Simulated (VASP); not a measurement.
# HF in VASP: notebook

HF is run at these levels: PBE+D3(BJ); tasks: single point, molecular dynamics.

All numbers are computed with VASP 6.6.1; they aren't measurements. Logs are shortened: lines on timing, memory, paths and dates and some standing lists are left out, and cuts for length are marked.

### 1 The cell of the first run

The cell holds an amorphous packing of atoms, 16 atoms: a = 6.479 Å, b = 6.479 Å, c = 6.479 Å, α = 90.00°, β = 90.00°, γ = 90.00°.

### 2 Single point, PBE+D3(BJ)

Contents of INCAR:

```
ALGO = Normal
EDIFF = 1E-7
ENCUT = 520
GGA = PE
ISIF = 2
ISMEAR = -1
IVDW = 12
LASPH = True
LCHARG = False
LREAL = Auto
LWAVE = False
NBANDS = 46
NELM = 80
PREC = Accurate
SIGMA = 0.05
```

Contents of KPOINTS:

```
k-points
0
Gamma
  1 1 1
```

Contents of POSCAR:

```
HF
1.0
    6.4792240000      0.0000000000      0.0000000000
    0.0000000000      6.4792240000      0.0000000000
    0.0000000000      0.0000000000      6.4792240000
F H
8 8
Direct
    0.7308282597      0.3905097277      0.2684580746
    0.3840892057      0.2761287463      0.3926704803
    0.7128168435      1.0421464052      0.9002312623
    1.0575494843      0.3962665899      0.5285355160
    0.3829779616      0.6318966592      1.0604201985
    0.1445389139     -0.0844699921      0.8624335260
    0.8586522090      0.8582200585      0.2572838970
   -0.0432459196      0.0414555817      0.5487231187
    0.6015998212      0.3578514958      0.3207482871
    0.2445354567      0.3371082710      0.4030266587
    0.5885427020      1.1159361059      0.8951534937
    0.9214683734      0.3655684693      0.4579560762
    0.3307340509      0.6879373209      0.9300342140
    0.0646373702     -0.0367636618      0.7413387776
    0.8157304023      0.8877915010      0.1239808965
   -0.1056916692     -0.0238763161      0.4247576562
```

Potentials or basis: VASP PAW PBE potentials, release 64 (F, H).

Run with:

```
cat potpaw_PBE.64/F/POTCAR potpaw_PBE.64/H/POTCAR > POTCAR
mpirun -np 1 vasp_gam > vasp.out
```

OUTCAR:

```text
EDIFF = 1E-7
   ENCUT = 520
   GGA = PE
   ISIF = 2
   ISMEAR = -1
   IVDW = 12
   LASPH = True
   LREAL = Auto
   NELM = 80
   PREC = Accurate
 IVDW          = 12

 ion  position               nearest neighbor table
   1  0.731  0.391  0.268-   9 0.93
   2  0.384  0.276  0.393-  10 0.99
   3  0.713  0.042  0.900-  11 0.94
   4  0.058  0.396  0.529-  12 1.01
   5  0.383  0.632  0.060-  13 0.98
   6  0.145  0.916  0.862-  14 0.99
   7  0.859  0.858  0.257-  15 0.93  16 1.35
   8  0.957  0.041  0.549-  16 0.99
   9  0.602  0.358  0.321-   1 0.93
  10  0.245  0.337  0.403-   2 0.99
  11  0.589  0.116  0.895-   3 0.94
  12  0.921  0.366  0.458-   4 1.01
  13  0.331  0.688  0.930-   5 0.98
  14  0.065  0.963  0.741-   6 0.99
  15  0.816  0.888  0.124-   7 0.93
  16  0.894  0.976  0.425-   8 0.99   7 1.35

  LATTYP: Found a simple cubic cell.
 ALAT       =     6.4792240000

  Lattice vectors:

 A1 = (   6.4792240000,   0.0000000000,   0.0000000000)
 A2 = (   0.0000000000,   6.4792240000,   0.0000000000)
 A3 = (   0.0000000000,   0.0000000000,   6.4792240000)

Analysis of symmetry for initial positions (statically):
=====================================================================
 Subroutine PRICEL returns:
 Original cell was already a primitive cell.

 Routine SETGRP: Setting up the symmetry group for a
 simple cubic supercell.

 Subroutine GETGRP returns: Found  1 space group operations
 (whereof  1 operations were pure point group operations)
 out of a pool of 48 trial point group operations.

The static configuration has the point symmetry C_1 .

Analysis of symmetry for dynamics (positions and initial velocities):
=====================================================================
 Subroutine PRICEL returns:
 Original cell was already a primitive cell.

 Routine SETGRP: Setting up the symmetry group for a
 simple cubic supercell.

 Subroutine GETGRP returns: Found  1 space group operations
 (whereof  1 operations were pure point group operations)
 out of a pool of 48 trial point group operations.

The dynamic configuration has the point symmetry C_1 .

 Subroutine INISYM returns: Found  1 space group operations
 (whereof  1 operations are pure point group operations),
 and found     1 'primitive' translations

----------------------------------------------------------------------------------------

                                     Primitive cell

  volume of cell :     272.0001

  direct lattice vectors                    reciprocal lattice vectors
     6.479224000  0.000000000  0.000000000     0.154339470  0.000000000  0.000000000
     0.000000000  6.479224000  0.000000000     0.000000000  0.154339470  0.000000000
     0.000000000  0.000000000  6.479224000     0.000000000  0.000000000  0.154339470

  length of vectors
     6.479224000  6.479224000  6.479224000     0.154339470  0.154339470  0.154339470

  position of ions in fractional coordinates (direct lattice)
     0.730828260  0.390509728  0.268458075
     0.384089206  0.276128746  0.392670480
     0.712816844  0.042146405  0.900231262
     0.057549484  0.396266590  0.528535516
     0.382977962  0.631896659  0.060420198
     0.144538914  0.915530008  0.862433526
[... 8 lines left out ...]
     0.815730402  0.887791501  0.123980897
     0.894308331  0.976123684  0.424757656

  ion indices of the primitive-cell ions
   primitive index   ion index
                 1           1
                 2           2
                 3           3
                 4           4
                 5           5
                 6           6
[... 8 lines left out ...]
                15          15
                16          16

----------------------------------------------------------------------------------------

 KPOINTS: k-points

Automatic generation of k-mesh.
 Grid dimensions read from file:
 generate k-points for:    1    1    1

 Generating k-lattice:

  Cartesian coordinates                     Fractional coordinates (reciprocal lattice)
     0.154339470  0.000000000  0.000000000     1.000000000  0.000000000  0.000000000
     0.000000000  0.154339470  0.000000000     0.000000000  1.000000000  0.000000000
     0.000000000  0.000000000  0.154339470     0.000000000  0.000000000  1.000000000

  Length of vectors
     0.154339470  0.154339470  0.154339470

  Shift w.r.t. Gamma in fractional coordinates (k-lattice)
     0.000000000  0.000000000  0.000000000

 Subroutine IBZKPT returns following result:
 ===========================================

 Found      1 irreducible k-points:

 Following reciprocal coordinates:
            Coordinates               Weight
  0.000000  0.000000  0.000000      1.000000
   k-points           NKPTS =      1   k-points in BZ     NKDIM =      1   number of bands    NBANDS=     46
   number of dos      NEDOS =    301   number of ions     NIONS =     16
   total plane-waves  NPLWV = 110592
   dimension x,y,z NGX =    48 NGY =   48 NGZ =   48
   dimension x,y,z NGXF=    96 NGYF=   96 NGZF=   96
   ions per type =               8   8
   NGX,Y,Z   is equivalent  to a cutoff of  12.32, 12.32, 12.32 a.u.
   NGXF,Y,Z  is equivalent  to a cutoff of  24.63, 24.63, 24.63 a.u.
 SYSTEM =  unknown system
   PREC   = accura    normal or accurate (medium, high low for compatibility)
   ISTART =      0    job   : 0-new  1-cont  2-samecut
   ICHARG =      2    charge: 1-file 2-atom 10-const
   ISPIN  =      1    spin polarized calculation?
   LNONCOLLINEAR =      F non collinear calculations
   LSORBIT =      F    spin-orbit coupling
   LASPH  =      T    aspherical Exc in radial PAW
   ENCUT  =  520.0 eV  38.22 Ry    6.18 a.u.  12.05 12.05 12.05*2*pi/ulx,y,z
   NELM   =     80;   NELMIN=  2; NELMDL= -5     # of ELM steps
   EDIFF  = 0.1E-06   stopping-criterion for ELM
   LREAL  =      T    real-space projection
   EDIFFG = 0.1E-05   stopping-criterion for IOM
   NSW    =      0    number of steps for IOM
   IBRION =     -1    ionic relax: 0-MD 1-quasi-New 2-CG
   NFREE  =      0    steps in history (QN), initial steepest desc. (CG)
   ISIF   =      2    stress and relaxation
   ISYM   =      2    0-nonsym 1-usesym 2-fastsym
   POTIM  = 0.5000    time-step for ionic-motion
   TEBEG  =    0.0;   TEEND  =   0.0 temperature during run
   PSTRESS=    0.0 pullay stress
   NELECT =      64.0000    total number of electrons
   NUPDOWN=      -1.0000    fix difference up-down
   EMIN   =  10.00;   EMAX   =-10.00  energy-range for DOS
   EFERMI =   0.00;   METHOD = LEGACY
   ISMEAR =    -1;   SIGMA  =   0.05  broadening in eV -4-tet -1-fermi 0-gaus
   EFERMI_NEDOS =   21; number of points for ismear=-14 and -15
   IALGO  =     38    algorithm
   IMIX   =      4    mixing-type and parameters
     AMIX     =   0.40;   BMIX     =  1.00
     AMIX_MAG =   1.60;   BMIX_MAG =  1.00
  volume/ion in A,a.u.               =      17.00       114.72
  Fermi-wavevector in a.u.,A,eV,Ry     =   1.010676  1.909900 13.897880  1.021465
  Thomas-Fermi vector in A             =   2.143679
   LORBIT       =      0    0 simple, 1 ext, 2 COOP (PROOUT), +10 PAW based schemes
   GGA     = PE    functional components
   LHFCALC =     F    Hartree Fock is set to
   AEXX    =    0.0000 exact exchange contribution
   IVDW    =    12    specifies the selected vdW correction
   LEPSILON=     F    determine dielectric tensor
   LRPA    =     F    only Hartree local field effects (RPA)
 non-spin polarized calculation
  energy-cutoff  :      520.00
  volume of cell :      272.00
 maximum number of plane-waves:      3625
   NGX = 25   NGY = 25   NGZ = 25

 number of electron      64.0000009 magnetization

 Free energy of the ion-electron system (eV)
  ---------------------------------------------------
  ext. energy  EPLUGINS =         0.00000000
  ---------------------------------------------------
  free energy    TOTEN  =       -65.06185926 eV

  energy without entropy =      -65.06185926  energy(sigma->0) =      -65.06185926

 E-fermi :  -5.4778     XC(G=0):  -5.5487

 val. band max:       -6.7567965131   @ k =   0.0000   0.0000   0.0000
 cond. band min:      -0.1984449738   @ k =   0.0000   0.0000   0.0000
 fundamental gap:      6.5583515393
 Fermi energy:        -5.4778482961

 k-point     1 :       0.0000    0.0000    0.0000
  band No.  band energies     occupation
      1     -29.4138      2.00000
      2     -28.5919      2.00000
      3     -28.3912      2.00000
      4     -27.9571      2.00000
      5     -27.6876      2.00000
      6     -27.3998      2.00000
[... 36 lines left out ...]
     43       6.3712      0.00000
     44       6.6475      0.00000
 [bands above 44 left out]

------------------------ aborting loop because EDIFF is reached ----------------------------------------

 Edisp (eV)   -0.29474

 E8    (eV) :    -0.0588

  FORCE on cell =-STRESS in cart. coord.  units (eV):
  Direction    XX          YY          ZZ          XY          YZ          ZX
  --------------------------------------------------------------------------------------
  -------------------------------------------------------------------------------------
  Total      -1.08258     1.19791    -1.19774     1.03534     0.94663    -2.33877
  in kB      -6.37679     7.05613    -7.05513     6.09850     5.57596   -13.77616
  external pressure =       -2.13 kB  Pullay stress =        0.00 kB

 VOLUME and BASIS-vectors are now :
 -----------------------------------------------------------------------------
  energy-cutoff  :      520.00
  volume of cell :      272.00
      direct lattice vectors                 reciprocal lattice vectors
     6.479224000  0.000000000  0.000000000     0.154339470  0.000000000  0.000000000
     0.000000000  6.479224000  0.000000000     0.000000000  0.154339470  0.000000000
     0.000000000  0.000000000  6.479224000     0.000000000  0.000000000  0.154339470

 POSITION                                       TOTAL-FORCE (eV/Angst)
 -----------------------------------------------------------------------------------
      4.73520      2.53020      1.73940         2.227020      0.286180     -0.303356
      2.48860      1.78910      2.54420        -0.196055      0.014617     -0.183785
      4.61850      0.27308      5.83280         0.164131     -0.233671      0.187728
      0.37288      2.56750      3.42450        -1.678117      0.379129     -1.003551
      2.48140      4.09420      0.39148        -0.363641      0.426430     -1.468691
      0.93650      5.93192      5.58790        -0.281829      0.145683     -0.574484
[... 8 lines left out ...]
      5.28530      5.75220      0.80330        -0.524896      0.658020     -1.454172
      5.79442      6.32452      2.75210         0.500782      0.066808      0.505017
 -----------------------------------------------------------------------------------
    total drift:                               -0.001114      0.001544      0.001831

  FREE ENERGIE OF THE ION-ELECTRON SYSTEM (eV)
  ---------------------------------------------------
  free  energy   TOTEN  =       -65.3565948318 eV

  energy  without entropy=      -65.3565948318  energy(sigma->0) =      -65.35659483
```

Wall time 11 s (1 thread of AMD EPYC 9R45 (Zen 5), shared host); peak memory 0.26 GiB.

Results:

```yaml
Free_energy: -65.3566 eV
Pressure: -0.2 GPa
Largest_force: 2.266 eV/Å
Band_gap_on_the_k_mesh: 6.56 eV
Dispersion_energy_per_atom: -0.018 eV
```

Forces on the atoms (eV/Å):
```
F    2.227  0.286 -0.303
F   -0.196  0.015 -0.184
F    0.164 -0.234  0.188
F   -1.678  0.379 -1.004
F   -0.364  0.426 -1.469
F   -0.282  0.146 -0.574
F    0.178 -1.021  0.719
F   -0.402 -0.157 -0.008
H   -2.106 -0.359  0.581
H    0.496 -0.195  0.416
H   -0.276  0.111  0.087
H    1.580  0.536  0.545
H    0.229 -0.311  1.504
H    0.454 -0.347  0.452
H   -0.525  0.658 -1.454
H    0.501  0.067  0.505
```

Caveat: the k points lie up to 0.97 Å⁻¹ apart.

### 3 Molecular dynamics, PBE+D3(BJ)

Contents of INCAR:

```
PREC = Accurate
ENCUT = 520
EDIFF = 1E-5
ISMEAR = -1
SIGMA = 0.05
LREAL = Auto
LASPH = T
NELM = 60
ALGO = Normal
ISIF = 2
LWAVE = F
LCHARG = F
GGA = PE
IVDW = 12
IBRION = 0
NSW = 40
POTIM = 0.5
TEBEG = 700.0
TEEND = 700.0
ISYM = 0
NELMIN = 4
RANDOM_SEED = 972484 0 0
MDALGO = 3
LANGEVIN_GAMMA = 20 20
```

Contents of KPOINTS:

```
Automatic mesh
0
Gamma
  1 1 1
```

Contents of POSCAR:

```
HF
1.0
    6.4792240000      0.0000000000      0.0000000000
    0.0000000000      6.4792240000      0.0000000000
    0.0000000000      0.0000000000      6.4792240000
F H
8 8
Direct
    0.7107661800      0.3381740300      0.3349258800
    0.3893710300      0.2783800600      0.5407150600
    0.6706868200      1.0235911600      0.9819107600
    1.0515668200      0.4812976500      0.5024002600
    0.3237015100      0.5385623400      0.9307865600
    0.1299112000     -0.1117698900      0.8968802000
    0.8452726000      0.8218234000      0.2703877000
   -0.0207319200      0.0229906900      0.5664644200
    0.5858538100      0.3285477000      0.4179199800
    0.2619701300      0.3553811000      0.5287055800
    0.6180992700      1.1552189100      1.0167620500
    0.9292271800      0.4207608700      0.4436364300
    0.2507324200      0.6657503500      0.9163825200
    0.0750240500     -0.0680033500      0.7651729000
    0.7893718100      0.9005032200      0.1564937000
   -0.0681815200     -0.0609868300      0.4510605100
```

Potentials or basis: VASP PAW PBE potentials, release 64 (F, H).

Run with:

```
cat potpaw_PBE.64/F/POTCAR potpaw_PBE.64/H/POTCAR > POTCAR
mpirun -np 1 vasp_gam > vasp.out
```

Run time: 3.1 min. Hardware: 1 thread of AMD EPYC 9R45 (Zen 5), shared host; peak memory 0.3 GiB.

It converged, with:

```yaml
Dispersion_energy_per_atom: -0.018 eV
```

Step by step:
| step | potential energy change (eV) | largest force (eV/Å) | pressure (GPa) | volume (Å³) | temperature (K) |
| --- | --- | --- | --- | --- | --- |
| 1 | 0.0000 | 0.2960 | -0.51 | 272.00 | 696 |
| 2 | 0.0158 | 0.6726 | -0.55 | 272.00 | 690 |
| 3 | 0.0625 | 1.3645 | -0.53 | 272.00 | 668 |
| 4 | 0.1230 | 1.8838 | -0.59 | 272.00 | 621 |
| 5 | 0.1769 | 2.2154 | -0.65 | 272.00 | 586 |
| 6 | 0.2176 | 2.4210 | -0.82 | 272.00 | 568 |
| 7 | 0.2416 | 2.5157 | -1.10 | 272.00 | 545 |
| 8 | 0.2581 | 2.5371 | -1.43 | 272.00 | 532 |
| 9 | 0.2779 | 2.4976 | -1.74 | 272.00 | 521 |
| 10 | 0.3037 | 2.3519 | -1.99 | 272.00 | 519 |
| 11 | 0.3327 | 2.1011 | -2.12 | 272.00 | 557 |
| 12 | 0.3599 | 1.7803 | -2.14 | 272.00 | 574 |
| 13 | 0.3679 | 1.9656 | -2.03 | 272.00 | 547 |
| 14 | 0.3661 | 2.0645 | -1.83 | 272.00 | 544 |
| 15 | 0.3730 | 2.0943 | -1.50 | 272.00 | 589 |
| 16 | 0.3936 | 2.2265 | -1.01 | 272.00 | 600 |
| 17 | 0.4330 | 3.2820 | -0.46 | 272.00 | 569 |
| 18 | 0.4831 | 3.9669 | 0.00 | 272.00 | 544 |
| 19 | 0.5080 | 3.7048 | 0.35 | 272.00 | 518 |
| 20 | 0.5243 | 3.0181 | 0.60 | 272.00 | 505 |
| 21 | 0.5306 | 2.0056 | 0.75 | 272.00 | 510 |
| 22 | 0.5498 | 2.7509 | 0.76 | 272.00 | 498 |
| 23 | 0.5768 | 3.7178 | 0.63 | 272.00 | 503 |
| 24 | 0.6095 | 4.4463 | 0.38 | 272.00 | 517 |
| 25 | 0.6344 | 4.7100 | 0.08 | 272.00 | 522 |
| 26 | 0.6543 | 4.4973 | -0.30 | 272.00 | 518 |
| 27 | 0.6695 | 3.8602 | -0.68 | 272.00 | 503 |
| 28 | 0.7000 | 2.9586 | -0.98 | 272.00 | 491 |
| 29 | 0.7496 | 2.9020 | -1.22 | 272.00 | 477 |
| 30 | 0.7961 | 2.7357 | -1.37 | 272.00 | 463 |
| 31 | 0.8349 | 2.4949 | -1.45 | 272.00 | 468 |
| 32 | 0.8435 | 2.1636 | -1.49 | 272.00 | 491 |
| 33 | 0.8409 | 2.1311 | -1.50 | 272.00 | 489 |
| 34 | 0.8406 | 2.2167 | -1.47 | 272.00 | 466 |
| 35 | 0.8375 | 2.2554 | -1.33 | 272.00 | 451 |
| 36 | 0.8299 | 2.1906 | -1.07 | 272.00 | 450 |
| 37 | 0.8304 | 2.0769 | -0.73 | 272.00 | 443 |
| 38 | 0.8363 | 2.7081 | -0.36 | 272.00 | 421 |
| 39 | 0.8258 | 3.0460 | 0.00 | 272.00 | 430 |
| 40 | 0.7857 | 2.8795 | 0.34 | 272.00 | 456 |

Caveat: the k points lie up to 0.97 Å⁻¹ apart.

### 4 Single point, PBE+D3(BJ)

Contents of INCAR:

```
ALGO = Normal
EDIFF = 1E-6
ENCUT = 910
GGA = PE
GGA_COMPAT = False
ISIF = 2
ISMEAR = -1
IVDW = 12
LASPH = True
LCHARG = False
LREAL = Auto
LWAVE = False
NBANDS = 46
NELM = 120
PREC = Accurate
SIGMA = 0.05
```

Contents of KPOINTS:

```
k-points
0
Gamma
  1 1 1
```

Contents of POSCAR:

```
HF
1.0
    6.4792240000      0.0000000000      0.0000000000
    0.0000000000      6.4792240000      0.0000000000
    0.0000000000      0.0000000000      6.4792240000
F H
8 8
Direct
    0.7308282597      0.3905097277      0.2684580746
    0.3840892057      0.2761287463      0.3926704803
    0.7128168435      1.0421464052      0.9002312623
    1.0575494843      0.3962665899      0.5285355160
    0.3829779616      0.6318966592      1.0604201985
    0.1445389139     -0.0844699921      0.8624335260
    0.8586522090      0.8582200585      0.2572838970
   -0.0432459196      0.0414555817      0.5487231187
    0.6015998212      0.3578514958      0.3207482871
    0.2445354567      0.3371082710      0.4030266587
    0.5885427020      1.1159361059      0.8951534937
    0.9214683734      0.3655684693      0.4579560762
    0.3307340509      0.6879373209      0.9300342140
    0.0646373702     -0.0367636618      0.7413387776
    0.8157304023      0.8877915010      0.1239808965
   -0.1056916692     -0.0238763161      0.4247576562
```

Potentials or basis: VASP PAW PBE potentials, release 64 (F_h, H_h).

Run with:

```
cat potpaw_PBE.64/F_h/POTCAR potpaw_PBE.64/H_h/POTCAR > POTCAR
mpirun -np 1 vasp_gam > vasp.out
```

Wall time 41 s (1 thread of Intel Xeon Platinum 8488C (Sapphire Rapids), shared host); peak memory 0.47 GiB.

Results (log left out):

- Free energy: -65.7740 eV
- Pressure: -0.7 GPa
- Largest force: 2.150 eV/Å
- Band gap on the k mesh: 6.59 eV
- Dispersion energy per atom: -0.018 eV

Forces in eV/Å, atoms in the order of the input:
```
F    1.929  0.225 -0.214
F   -0.370  0.065 -0.158
F   -0.096 -0.079  0.159
F   -1.838  0.360 -1.057
F   -0.441  0.515 -1.649
F   -0.382  0.211 -0.713
F    0.087 -1.015  0.411
F   -0.475 -0.216 -0.152
H   -1.793 -0.279  0.467
H    0.662 -0.264  0.387
H   -0.016 -0.044  0.102
H    1.724  0.564  0.618
H    0.313 -0.399  1.685
H    0.563 -0.420  0.613
H   -0.437  0.610 -1.158
H    0.569  0.168  0.660
```

Stress tensor (GPa, compression positive):
```
-1.29  0.68 -1.51
 0.68  0.42  0.62
-1.51  0.62 -1.27
```

Levels at points of the mesh, in eV from the valence-band top:
```csv
k point,band 29,band 30,band 31,band 32,band 33,band 34,band 35,band 36
"(0.00, 0.00, 0.00)",-0.27,-0.22,-0.05,0.00,6.59,9.36,9.91,10.09
```

Caveat: the k points lie up to 0.97 Å⁻¹ apart; the cutoff is under 1.25 times the usual one of these potentials, so pressure, stress and relaxed cells hold a basis-set (Pulay) error.

(Continued in part 2 of 2.)
